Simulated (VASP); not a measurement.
Method: PBE GGA, VASP's PBE PAW potentials (set 64) (plane waves; VASP).

A VASP calculation is set up with these files.

**INCAR**
```
! general
SYSTEM  = Zn36O35P
PREC    = Normal
ENCUT   = 400
LREAL   = Auto
LASPH   = T
ISYM    = 0
NELECT  = 646.0

! electronic loop
EDIFF   = 1E-5
NELM    = 100
NELMIN  = 4
ALGO    = Fast
LMAXMIX = 4

! smearing
ISMEAR  = 0
SIGMA   = 0.05

! functional
GGA     = PE

! ions
IBRION  = 2
NSW     = 60
ISIF    = 2
EDIFFG  = -0.03

! output
LWAVE   = T
LCHARG  = F
```

File KPOINTS:
```
kpoints
0
G
1 1 1
0 0 0
```

### POSCAR
```
Zn36O35P
1
    4.9323206973    -8.5430314063     0.0000000000
    4.9323206973     8.5430314063     0.0000000000
    0.0000000000     0.0000000000    10.5847754337
Zn O P
36 35 1
Direct
  0.2222220000   0.1111110000   0.2500000000
  0.1111110000   0.2222220000   0.0000000000
  0.2222220000   0.1111110000   0.7500000000
  0.1111110000   0.2222220000   0.5000000000
  0.2222220000   0.4444440000   0.2500000000
  0.1111110000   0.5555560000   0.0000000000
  0.2222220000   0.4444440000   0.7500000000
  0.1111110000   0.5555560000   0.5000000000
  0.2222220000   0.7777780000   0.2500000000
  0.1111110000   0.8888890000   0.0000000000
  0.2222220000   0.7777780000   0.7500000000
  0.1111110000   0.8888890000   0.5000000000
  0.5555560000   0.1111110000   0.2500000000
  0.4444440000   0.2222220000   0.0000000000
  0.5555560000   0.1111110000   0.7500000000
  0.4399390000   0.2204020000   0.5044640000
  0.5571130000   0.4459570000   0.2461390000
  0.4444440000   0.5555560000   0.0000000000
  0.5555560000   0.4444440000   0.7500000000
  0.4409530000   0.5487960000   0.4999970000
  0.5555560000   0.7777780000   0.2500000000
  0.4444440000   0.8888890000   0.0000000000
  0.5555560000   0.7777780000   0.7500000000
  0.4444440000   0.8888890000   0.5000000000
  0.8888890000   0.1111110000   0.2500000000
  0.7777780000   0.2222220000   0.0000000000
  0.8888890000   0.1111110000   0.7500000000
  0.7777780000   0.2222220000   0.5000000000
  0.8888890000   0.4444440000   0.2500000000
  0.7777780000   0.5555560000   0.0000000000
  0.8888890000   0.4444440000   0.7500000000
  0.7833130000   0.5577550000   0.5017250000
  0.8888890000   0.7777780000   0.2500000000
  0.7777780000   0.8888890000   0.0000000000
  0.8888890000   0.7777780000   0.7500000000
  0.7777780000   0.8888890000   0.5000000000
  0.2222220000   0.1111110000   0.4410000000
  0.1111110000   0.2222220000   0.1910000000
  0.2222220000   0.1111110000   0.9410000000
  0.1111110000   0.2222220000   0.6910000000
  0.2222220000   0.4444440000   0.4410000000
  0.1111110000   0.5555560000   0.1910000000
  0.2222220000   0.4444440000   0.9410000000
  0.1111110000   0.5555560000   0.6910000000
  0.2222220000   0.7777780000   0.4410000000
  0.1111110000   0.8888890000   0.1910000000
  0.2222220000   0.7777780000   0.9410000000
  0.1111110000   0.8888890000   0.6910000000
  0.5555560000   0.1111110000   0.4410000000
  0.4444440000   0.2222220000   0.1910000000
  0.5555560000   0.1111110000   0.9410000000
  0.4444440000   0.2222220000   0.6910000000
  0.4444440000   0.5555560000   0.1910000000
  0.5555560000   0.4444440000   0.9410000000
  0.4444440000   0.5555560000   0.6910000000
  0.5555560000   0.7777780000   0.4410000000
  0.4444440000   0.8888890000   0.1910000000
  0.5555560000   0.7777780000   0.9410000000
  0.4444440000   0.8888890000   0.6910000000
  0.8888890000   0.1111110000   0.4410000000
  0.7777780000   0.2222220000   0.1910000000
  0.8888890000   0.1111110000   0.9410000000
  0.7777780000   0.2222220000   0.6910000000
  0.8888890000   0.4444440000   0.4410000000
  0.7777780000   0.5555560000   0.1910000000
  0.8888890000   0.4444440000   0.9410000000
  0.7777780000   0.5555560000   0.6910000000
  0.8888890000   0.7777780000   0.4410000000
  0.7777780000   0.8888890000   0.1910000000
  0.8888890000   0.7777780000   0.9410000000
  0.7777780000   0.8888890000   0.6910000000
  0.5579820000   0.4449110000   0.4448910000
```

POTCAR, in this order: Zn O P (PBE.64 set). Program: vasp_gam.

What VASP printed:

### OUTCAR
```
 ion  position               nearest neighbor table
   1  0.222  0.111  0.250-  50 2.00  46 2.00  38 2.00  37 2.02
   2  0.111  0.222  0.000-  43 2.00  62 2.00  39 2.00  38 2.02
   3  0.222  0.111  0.750-  52 2.00  48 2.00  40 2.00  39 2.02
   4  0.111  0.222  0.500-  41 2.00  60 2.00  37 2.00  40 2.02
   5  0.222  0.444  0.250-  38 2.00  53 2.00  42 2.00  41 2.02
   6  0.111  0.556  0.000-  47 2.00  66 2.00  43 2.00  42 2.02
   7  0.222  0.444  0.750-  40 2.00  55 2.00  44 2.00  43 2.02
   8  0.111  0.556  0.500-  45 2.00  64 2.00  41 2.00  44 2.02
   9  0.222  0.778  0.250-  42 2.00  57 2.00  46 2.00  45 2.02
  10  0.111  0.889  0.000-  39 2.00  70 2.00  47 2.00  46 2.02
  11  0.222  0.778  0.750-  44 2.00  59 2.00  48 2.00  47 2.02
  12  0.111  0.889  0.500-  37 2.00  68 2.00  45 2.00  48 2.02
  13  0.556  0.111  0.250-  61 2.00  57 2.00  50 2.00  49 2.02
  14  0.444  0.222  0.000-  39 2.00  54 2.00  51 2.00  50 2.02
  15  0.556  0.111  0.750-  63 2.00  59 2.00  52 2.00  51 2.02
  16  0.440  0.220  0.504-  52 1.97  37 1.98  72 2.02  49 2.04
  17  0.557  0.446  0.246-  65 1.97  53 1.99  50 2.00  72 2.10
  18  0.444  0.556  0.000-  43 2.00  58 2.00  54 2.00  53 2.02
  19  0.556  0.444  0.750-  52 2.00  67 2.00  55 2.00  54 2.02
  20  0.441  0.549  0.500-  41 1.97  72 1.98  55 2.02  56 2.05
  21  0.556  0.778  0.250-  69 2.00  53 2.00  57 2.00  56 2.02
  22  0.444  0.889  0.000-  47 2.00  51 2.00  58 2.00  57 2.02
  23  0.556  0.778  0.750-  71 2.00  55 2.00  59 2.00  58 2.02
  24  0.444  0.889  0.500-  45 2.00  49 2.00  56 2.00  59 2.02
...
```

### OSZICAR
```
...
RMM:   7    -0.316803013258E+03    0.32326E-04   -0.14424E-04   714   0.249E-02    0.302E-02
RMM:   8    -0.316803016711E+03   -0.34533E-05   -0.36440E-05   570   0.116E-02
   5 F= -.31680302E+03 E0= -.31676897E+03  d E =-.211192E+00
       N       E                     dE             d eps       ncg     rms          rms(c)
DAV:   1    -0.316815226783E+03   -0.12214E-01   -0.21683E+01   792   0.875E+00    0.109E+00
RMM:   2    -0.316870664701E+03   -0.55438E-01   -0.46633E-01   776   0.139E+00    0.170E+00
RMM:   3    -0.316859448577E+03    0.11216E-01   -0.69317E-02   776   0.562E-01    0.661E-01
RMM:   4    -0.316858383751E+03    0.10648E-02   -0.89204E-03   784   0.204E-01    0.386E-01
RMM:   5    -0.316857746828E+03    0.63692E-03   -0.22957E-03   777   0.108E-01    0.287E-01
RMM:   6    -0.316857434750E+03    0.31208E-03   -0.18371E-03   782   0.814E-02    0.218E-01
RMM:   7    -0.316857243757E+03    0.19099E-03   -0.41669E-04   764   0.423E-02    0.769E-02
RMM:   8    -0.316857230572E+03    0.13185E-04   -0.11554E-04   714   0.222E-02    0.279E-02
RMM:   9    -0.316857226599E+03    0.39728E-05   -0.27409E-05   518   0.102E-02
   6 F= -.31685723E+03 E0= -.31682364E+03  d E =-.542099E-01
       N       E                     dE             d eps       ncg     rms          rms(c)
DAV:   1    -0.316840186351E+03    0.17044E-01   -0.15804E+01   792   0.747E+00    0.905E-01
RMM:   2    -0.316879425905E+03   -0.39240E-01   -0.33958E-01   776   0.119E+00    0.137E+00
RMM:   3    -0.316872788127E+03    0.66378E-02   -0.50148E-02   776   0.478E-01    0.567E-01
RMM:   4    -0.316871878433E+03    0.90969E-03   -0.64183E-03   779   0.173E-01    0.317E-01
RMM:   5    -0.316871456678E+03    0.42176E-03   -0.16341E-03   777   0.923E-02    0.243E-01
RMM:   6    -0.316871404926E+03    0.51752E-04   -0.12927E-03   780   0.680E-02    0.260E-01
RMM:   7    -0.316871067894E+03    0.33703E-03   -0.38355E-04   764   0.402E-02    0.489E-02
RMM:   8    -0.316871074825E+03   -0.69320E-05   -0.96288E-05   700   0.205E-02
   7 F= -.31687107E+03 E0= -.31683792E+03  d E =-.680581E-01
       N       E                     dE             d eps       ncg     rms          rms(c)
DAV:   1    -0.316875106759E+03   -0.40389E-02   -0.14544E+01   808   0.722E+00    0.598E-01
RMM:   2    -0.316895415444E+03   -0.20309E-01   -0.21574E-01   776   0.977E-01    0.538E-01
RMM:   3    -0.316896541314E+03   -0.11259E-02   -0.27816E-02   776   0.367E-01    0.462E-01
RMM:   4    -0.316895705290E+03    0.83602E-03   -0.35515E-03   781   0.135E-01    0.266E-01
RMM:   5    -0.316895406490E+03    0.29880E-03   -0.10061E-03   776   0.697E-02    0.159E-01
RMM:   6    -0.316895207472E+03    0.19902E-03   -0.60789E-04   776   0.463E-02    0.756E-02
RMM:   7    -0.316895216275E+03   -0.88033E-05   -0.13902E-04   733   0.239E-02    0.648E-02
RMM:   8    -0.316895204477E+03    0.11798E-04   -0.45409E-05   606   0.139E-02    0.222E-02
RMM:   9    -0.316895200835E+03    0.36420E-05   -0.10069E-05   462   0.642E-03
   8 F= -.31689520E+03 E0= -.31686349E+03  d E =-.241260E-01
       N       E                     dE             d eps       ncg     rms          rms(c)
DAV:   1    -0.316886802324E+03    0.84022E-02   -0.11283E+01   824   0.636E+00    0.507E-01
RMM:   2    -0.316902593116E+03   -0.15791E-01   -0.16795E-01   776   0.861E-01    0.454E-01
RMM:   3    -0.316903713678E+03   -0.11206E-02   -0.21354E-02   776   0.319E-01    0.415E-01
RMM:   4    -0.316902929788E+03    0.78389E-03   -0.26351E-03   779   0.118E-01    0.207E-01
RMM:   5    -0.316902716754E+03    0.21303E-03   -0.84245E-04   776   0.634E-02    0.115E-01
RMM:   6    -0.316902606041E+03    0.11071E-03   -0.40864E-04   776   0.399E-02    0.430E-02
RMM:   7    -0.316902618189E+03   -0.12149E-04   -0.10667E-04   722   0.202E-02    0.310E-02
RMM:   8    -0.316902615708E+03    0.24808E-05   -0.20518E-05   489   0.925E-03
   9 F= -.31690262E+03 E0= -.31687221E+03  d E =-.315409E-01
       N       E                     dE             d eps       ncg     rms          rms(c)
DAV:   1    -0.316897084942E+03    0.55332E-02   -0.11219E+01   800   0.634E+00    0.528E-01
RMM:   2    -0.316916323261E+03   -0.19238E-01   -0.20491E-01   776   0.906E-01    0.398E-01
RMM:   3    -0.316918095020E+03   -0.17718E-02   -0.26118E-02   776   0.341E-01    0.449E-01
RMM:   4    -0.316917243539E+03    0.85148E-03   -0.32342E-03   782   0.127E-01    0.202E-01
RMM:   5    -0.316916964324E+03    0.27921E-03   -0.85814E-04   776   0.652E-02    0.106E-01
RMM:   6    -0.316916877886E+03    0.86438E-04   -0.44958E-04   775   0.418E-02    0.430E-02
RMM:   7    -0.316916888096E+03   -0.10209E-04   -0.11743E-04   721   0.210E-02    0.285E-02
RMM:   8    -0.316916885445E+03    0.26507E-05   -0.20544E-05   488   0.970E-03
  10 F= -.31691689E+03 E0= -.31688708E+03  d E =-.142697E-01
       N       E                     dE             d eps       ncg     rms          rms(c)
DAV:   1    -0.316903571545E+03    0.13317E-01   -0.93760E+00   800   0.580E+00    0.485E-01
RMM:   2    -0.316919726311E+03   -0.16155E-01   -0.17175E-01   776   0.831E-01    0.367E-01
RMM:   3    -0.316921250577E+03   -0.15243E-02   -0.21872E-02   776   0.312E-01    0.418E-01
RMM:   4    -0.316920496054E+03    0.75452E-03   -0.26957E-03   782   0.116E-01    0.182E-01
RMM:   5    -0.316920249564E+03    0.24649E-03   -0.72170E-04   776   0.593E-02    0.835E-02
RMM:   6    -0.316920209654E+03    0.39910E-04   -0.36072E-04   773   0.378E-02    0.405E-02
RMM:   7    -0.316920218817E+03   -0.91626E-05   -0.81841E-05   694   0.182E-02
  11 F= -.31692022E+03 E0= -.31689094E+03  d E =-.176031E-01
       N       E                     dE             d eps       ncg     rms          rms(c)
DAV:   1    -0.316908001066E+03    0.12209E-01   -0.14386E+01   816   0.718E+00    0.522E-01
RMM:   2    -0.316927755868E+03   -0.19755E-01   -0.21436E-01   776   0.949E-01    0.321E-01
RMM:   3    -0.316929357473E+03   -0.16016E-02   -0.26840E-02   776   0.354E-01    0.360E-01
RMM:   4    -0.316929034680E+03    0.32279E-03   -0.35943E-03   789   0.131E-01    0.230E-01
RMM:   5    -0.316928678771E+03    0.35591E-03   -0.79828E-04   776   0.651E-02    0.979E-02
RMM:   6    -0.316928611691E+03    0.67080E-04   -0.49821E-04   775   0.441E-02    0.446E-02
RMM:   7    -0.316928623781E+03   -0.12090E-04   -0.10929E-04   726   0.212E-02    0.413E-02
RMM:   8    -0.316928618891E+03    0.48898E-05   -0.22756E-05   485   0.980E-03
  12 F= -.31692862E+03 E0= -.31689994E+03  d E =-.840007E-02
       N       E                     dE             d eps       ncg     rms          rms(c)
DAV:   1    -0.316926224419E+03    0.23994E-02   -0.18709E+00   880   0.259E+00    0.190E-01
RMM:   2    -0.316928851071E+03   -0.26267E-02   -0.28428E-02   776   0.345E-01    0.114E-01
RMM:   3    -0.316929057177E+03   -0.20611E-03   -0.35395E-03   776   0.129E-01    0.126E-01
RMM:   4    -0.316929024811E+03    0.32365E-04   -0.47440E-04   790   0.473E-02    0.842E-02
RMM:   5    -0.316928977943E+03    0.46868E-04   -0.10454E-04   729   0.236E-02    0.362E-02
RMM:   6    -0.316928969614E+03    0.83292E-05   -0.65468E-05   677   0.160E-02
  13 F= -.31692897E+03 E0= -.31690044E+03  d E =-.875080E-02
       N       E                     dE             d eps       ncg     rms          rms(c)
DAV:   1    -0.316926254794E+03    0.27231E-02   -0.27789E+00   800   0.316E+00    0.306E-01
RMM:   2    -0.316931084371E+03   -0.48296E-02   -0.49828E-02   776   0.474E-01    0.305E-01
RMM:   3    -0.316931384572E+03   -0.30020E-03   -0.65902E-03   776   0.174E-01    0.237E-01
RMM:   4    -0.316931166135E+03    0.21844E-03   -0.83412E-04   785   0.659E-02    0.119E-01
RMM:   5    -0.316931089430E+03    0.76705E-04   -0.27256E-04   762   0.340E-02    0.398E-02
RMM:   6    -0.316931096637E+03   -0.72070E-05   -0.86045E-05   714   0.192E-02
  14 F= -.31693110E+03 E0= -.31690249E+03  d E =-.212702E-02
```

File OUTCAR:
```
------------------------ aborting loop because EDIFF is reached ----------------------------------------
  FORCE on cell =-STRESS in cart. coord.  units (eV):
  Direction    XX          YY          ZZ          XY          YZ          ZX
  --------------------------------------------------------------------------------------
  Total      -19.6287020    -19.1233831    -19.3441093     -0.0135322     -0.0081887     -0.0371539
  in kB      -35.2555269    -34.3479129    -34.7443641     -0.0243055     -0.0147080     -0.0667329
  external PRESSURE =     -34.7826013 kB  Pullay stress =       0.0000000 kB
  volume of cell :      892.02
      direct lattice vectors                 reciprocal lattice vectors
     4.932320697 -8.543031406  0.000000000     0.101372159 -0.058527234  0.000000000
     4.932320697  8.543031406  0.000000000     0.101372159  0.058527234  0.000000000
     0.000000000  0.000000000 10.584775434     0.000000000  0.000000000  0.094475316
  FREE ENERGIE OF THE ION-ELECTRON SYSTEM (eV)
  ---------------------------------------------------
  free  energy   TOTEN  =      -316.9310966368 eV

  energy  without entropy=     -316.8738894776  energy(sigma->0) =     -316.90249306

 reached required accuracy - stopping structural energy minimisation
```
(Selected blocks of OUTCAR.)

**CONTCAR**
```
Zn36O35P
   1.00000000000000
     4.9323206972999998   -8.5430314063000008    0.0000000000000000
     4.9323206972999998    8.5430314063000008    0.0000000000000000
     0.0000000000000000    0.0000000000000000   10.5847754337000008
  Zn              O               P
    36    35     1
Direct
     0.2248194262424330    0.1123123652511938    0.2481176031822170
     0.1096563472952435    0.2214808915528353    0.0034969052695364
     0.2162533411560150    0.1088208624654422    0.7546181526126418
     0.1099988892901404    0.2215279793038369    0.5000079725734603
     0.2247768939464757    0.4458537334356310    0.2479685942084188
     0.1114652536311463    0.5560955554067682    0.0028247802215837
     0.2165380576353994    0.4407538149110590    0.7543185700815929
     0.1121946354280631    0.5567502203392751    0.5017620184223099
     0.2222972519638863    0.7777567179372378    0.2500441680660001
     0.1115570391506377    0.8885492802115588    0.0031138611952647
     0.2222348473435349    0.7777934303191189    0.7528617195949384
     0.1120040826368177    0.8883321358933360    0.5017581917221809
     0.5538333625362515    0.1120652595165493    0.2481654593258262
     0.4435613968779927    0.2205958435517048    0.9912752049116136
     0.5589696571408439    0.1086751314239985    0.7544992775521739
     0.4308156102424540    0.1947863335340410    0.5144976408689360
     0.5560682989221405    0.4446356668366044    0.2254114998498879
     0.4435280584310047    0.5563386252009328    0.9912173328458460
     0.5556800059748648    0.4442360238326699    0.7449286070373921
     0.4309002984756146    0.5689454213558451    0.5140454942927993
     0.5538733436003344    0.7750995900184687    0.2480331741102068
     0.4438404583386767    0.8885583676866489    0.0030432565956450
     0.5589129172309059    0.7831590188178325    0.7542124568399998
     0.4431166802335274    0.8878721559219691    0.5017996787219356
     0.8886545826134287    0.1109951740041435    0.2509786966457816
     0.7784060730427629    0.2215966449304884    0.0035556628025324
     0.8885219588282600    0.1109632038869309    0.7516161144602214
     0.7779543752575708    0.2218955773728681    0.4999383890070210
     0.8881443277281117    0.4461927254545364    0.2479955541360034
     0.7797386674965378    0.5565696316897856    0.9909753142529046
     0.8913191251191337    0.4408792983683639    0.7542769755875576
     0.8053242151581205    0.5691906954075243    0.5143019000231346
     0.8881172235673674    0.7754117332207392    0.2480465599940271
     0.7784565271586991    0.8901898020932090    0.0033942939884575
     0.8912251083066118    0.7836454823134088    0.7542869246760699
     0.7780454147905769    0.8892689091678849    0.5000146658009154
     0.2195468020015370    0.1075898789636897    0.4396773894068888
     0.1113581960160974    0.2223682239328115    0.1931319045328760
     0.2186258365362867    0.1094931055004977    0.9415536856979904
     0.1102793468765207    0.2216940008679352    0.6888463781013566
     0.2196050391676482    0.4449813907756956    0.4395497067576898
     0.1113601125027791    0.5557239113181904    0.1921083693912041
     0.2187246567812231    0.4423233577551010    0.9413301337660269
     0.1115984426320097    0.5561264516956652    0.6897685317453880
     0.2221591019299776    0.7776322071923760    0.4407720431448970
     0.1113644747721652    0.8889600993635435    0.1923658929131934
     0.2223608834700264    0.7777801270662453    0.9414534971938515
     0.1114641701496767    0.8886653386574067    0.6897396334632098
     0.5544839378818747    0.1072448439139940    0.4396763504369675
     0.4419436075860073    0.2173412912788718    0.1796158015631303
     0.5574834253232013    0.1095013694296900    0.9414946516118231
     0.4407591500008196    0.2150494440940306    0.6996296678461138
     0.4420291289913589    0.5579168900753951    0.1794678791083136
     0.5556920474904370    0.4445189997568193    0.9352077235542344
     0.4410717626136382    0.5586138262839544    0.6992165560235579
     0.5546885213472930    0.7803127103627772    0.4395638461448273
     0.4443818981924457    0.8888373409870046    0.1922174384403531
     0.5575676224743668    0.7813170756790393    0.9413227502348684
     0.4438741038656048    0.8884646997977174    0.6898652599906901
     0.8886184636534129    0.1108849207923286    0.4406734166724139
     0.7774384584246075    0.2225853672577091    0.1931980071173645
     0.8886820836101827    0.1110215843699177    0.9407162650024813
     0.7777872256619963    0.2219554207107193    0.6887991778526248
     0.8927757763226033    0.4453734370672440    0.4395563159237478
     0.7831306437357067    0.5583387038532208    0.1793511297489302
     0.8904993739096262    0.4423800897242365    0.9412477888819192
     0.7848223764711029    0.5590403610810929    0.6993805215499405
     0.8926897415689078    0.7804617338583154    0.4396034403857657
     0.7773911662647289    0.8882298346091471    0.1929984159830044
     0.8906812184657392    0.7815874739889925    0.9413121359108101
     0.7779348618214877    0.8892562325251163    0.6888558666904117
     0.5558445886953266    0.4442339527790656    0.4375457557341842
```

### OUTCAR
```
 val. band max:        1.3407495523   @ k =   0.0000   0.0000   0.0000

 cond. band min:       1.3416507118   @ k =   0.0000   0.0000   0.0000


 Fermi energy:         1.3413669630

 k-point     1 :       0.0000    0.0000    0.0000
  band No.  band energies     occupation
      1     -16.8257      2.00000
      2     -16.5223      2.00000
      3     -16.4861      2.00000
      4     -16.4840      2.00000
      5     -16.4602      2.00000
      6     -16.4578      2.00000
      7     -16.4393      2.00000
      8     -16.3279      2.00000
      9     -16.2775      2.00000
     10     -16.2552      2.00000
     11     -16.2541      2.00000
     12     -16.2484      2.00000
     13     -16.2027      2.00000
     14     -16.2021      2.00000
     15     -16.1482      2.00000
     16     -16.1471      2.00000
     17     -16.1449      2.00000
     18     -16.1250      2.00000
     19     -16.1128      2.00000
     20     -16.1091      2.00000
     21     -16.1081      2.00000
     22     -16.1010      2.00000
     23     -16.0644      2.00000
     24     -16.0182      2.00000
     25     -16.0171      2.00000
     26     -15.9523      2.00000
     27     -15.9503      2.00000
     28     -15.9392      2.00000
     29     -15.9379      2.00000
     30     -15.9333      2.00000
     31     -15.9263      2.00000
     32     -15.9198      2.00000
     33     -15.9180      2.00000
     34     -15.9035      2.00000
     35     -15.8928      2.00000
     36      -8.6590      2.00000
     37      -5.0755      2.00000
     38      -5.0748      2.00000
     39      -5.0644      2.00000
     40      -5.0376      2.00000
     41      -5.0370      2.00000
     42      -5.0322      2.00000
     43      -4.9787      2.00000
     44      -4.9634      2.00000
     45      -4.9627      2.00000
     46      -4.9017      2.00000
     47      -4.9010      2.00000
     48      -4.8727      2.00000
     49      -4.8588      2.00000
     50      -4.8565      2.00000
     51      -4.8445      2.00000
...
```

At this cut-off the stress carries a Pulay error, which pulls relaxed volumes low. The cell is charged, with a uniform compensating background. The supercell is sampled at Γ alone, which is coarse: total energies, pressure and levels can be off, energies of defects by several tenths of an eV.

The cell is a supercell with a defect, built from ZnO (wurtzite): P_O, charge +1. The run is not spin-polarised, so no state with unpaired spins was tried. Two nearly degenerate levels at the Fermi energy hold about one electron each, so a state with unpaired spins may well lie lower. The "val. band max" and "cond. band min" printed above are these two half-filled levels, not the band edges of ZnO.
